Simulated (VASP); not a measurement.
## O4C3H3: hyperfine couplings with LDA

Molecule: O4C3H3, in a box.

```
O C H
1.0
    14.00000    0.00000    0.00000
     0.00000   12.00000    0.00000
     0.00000    0.00000    9.50000
O C H
4 3 3
Direct
  0.38061 0.41341 0.50000
  0.33885 0.59683 0.50000
  0.58027 0.37385 0.50000
  0.66755 0.53456 0.50000
  0.40094 0.52397 0.50000
  0.50225 0.55275 0.50000
  0.58325 0.47587 0.50000
  0.31072 0.40822 0.50000
  0.51695 0.64185 0.50000
  0.71861 0.47868 0.50000
```

* Program: VASP 6.6.1
* Task: hyperfine couplings
* Functional: LDA
* Potentials or basis: VASP PAW LDA potentials, release 64 (O, C, H)
* Cutoff: 450 eV
* k mesh: 1 × 1 × 1
* Occupations: gaussian, width 0.01 eV
* Spin: collinear spin, ferromagnetic start
* Starting moments: [0.1, 0.1, 0.1, 0.1, 0.1, 0.1, 0.1, 0.1, 0.1, 0.1] μB
* Fixed moment: 1 μB
* Further INCAR settings: ALGO = Normal; EDIFF = 1e-07; ISYM = 0

* Largest force: 0.893 eV/Å
* Net moment: 1.00 μB per cell
* Site moments: O +0.01, +0.13, +0.11, +0.02; C -0.02, +0.35; H -0.00 μB
* Valence electrons inside the program's atomic spheres: O 5.17, 5.10, 5.11, 5.16; C 2.57, 2.56; H 0.71, 0.67

Forces on the atoms (eV/Å):
```
O    0.402  0.798  0.000
O    0.530 -0.572  0.000
O    0.011  0.777  0.000
O   -0.822 -0.275  0.000
C   -0.014 -0.117  0.000
C   -0.137 -0.619  0.000
C    0.052 -0.001  0.000
H   -0.186 -0.010  0.000
H    0.035  0.150  0.000
H    0.130 -0.130  0.000
```

Electric field gradients, principal values (V/Å²):
```tsv
atom	Vxx	Vyy	Vzz
1 O	-35.858	-102.078	137.936
2 O	62.497	91.912	-154.409
3 O	59.668	92.501	-152.169
4 O	-31.373	-104.567	135.939
5 C	-0.071	-34.448	34.519
6 C	-14.564	-26.240	40.804
7 C	2.980	33.483	-36.463
8 H	-18.194	-21.578	39.772
9 H	-13.494	-14.398	27.892
10 H	-18.213	-21.661	39.874
```

Hyperfine coupling, principal values (MHz):
```
atom               values
 1 O       4.1, -2.4, 5.3
 2 O      1.1, 0.9, -72.9
 3 O      1.1, 1.0, -64.9
 4 O       5.7, 4.3, -7.7
 5 C  -32.2, -28.0, -35.6
 6 C    44.1, 43.9, 226.2
 7 C  -32.6, -27.8, -35.0
 8 H      -3.9, 1.3, -4.5
 9 H   -39.4, -7.5, -64.3
10 H      -5.1, 1.5, -5.3
```

It took 3 min on 4 MPI ranks on Intel(R) Xeon(R) Platinum 8375C CPU @ 2.90GHz (Ice Lake) (shared host), peak memory 0.37 GiB a rank.

Caveat: the standard files for N, O and F lose accuracy on very short bonds; the total moment is fixed, so each spin has its own Fermi level.
